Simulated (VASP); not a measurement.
A convergence study with VASP on Ni (space group Fm-3m): a few settings are varied, all else stays as given below, so the limit is that of these other settings.

```
CELL_PARAMETERS angstrom
      0.00000     1.75472     1.75472
      1.75472     0.00000     1.75472
      1.75472     1.75472     0.00000
ATOMIC_POSITIONS crystal
  Ni 0.00000 0.00000 0.00000
```
Starting moments (μB, in the order of the record's atoms Ni): 1.0.

All values below come from PBE GGA, VASP's PBE PAW potentials (set 64) (plane waves; VASP 6.6.1). The last row used: 300 eV cut-off, 21×21×21 Γ-centred mesh shifted by (0.5, 0.5, 0.5), Gaussian smearing of 0.10 eV, potentials Ni.

```tsv
setting	E (eV/atom)	pressure (GPa)	moment (μB)	irreducible k-points
3×3×3 mesh	-5.4813	0.12	0.661	6
4×4×4 mesh	-5.4983	1.20	0.688	10
5×5×5 mesh	-5.4760	1.35	0.712	19
6×6×6 mesh	-5.4776	1.34	0.654	28
7×7×7 mesh	-5.4758	1.00	0.617	44
8×8×8 mesh	-5.4820	0.81	0.581	60
9×9×9 mesh	-5.4814	1.00	0.626	85
10×10×10 mesh	-5.4806	1.12	0.621	110
11×11×11 mesh	-5.4805	1.17	0.645	146
12×12×12 mesh	-5.4803	1.06	0.634	182
14×14×14 mesh	-5.4798	0.91	0.617	280
15×15×15 mesh	-5.4803	0.98	0.622	344
17×17×17 mesh	-5.4803	1.05	0.631	489
19×19×19 mesh	?	0.98	?	670
21×21×21 mesh	-5.4803	0.98	0.625	891
```

Q: Fill in the missing entries.

A: 
- 19×19×19 mesh, E (eV/atom): -5.4801
- 19×19×19 mesh, moment (μB): 0.628

Left out are rungs that failed or repeat a setting and relaxations that didn't move; long series are thinned to 24 rows.

The structure is a typed Ni crystal (space group no. 225). The cell was not relaxed at this level. The spin order is the one that the start imposed; others were not tried in this run.
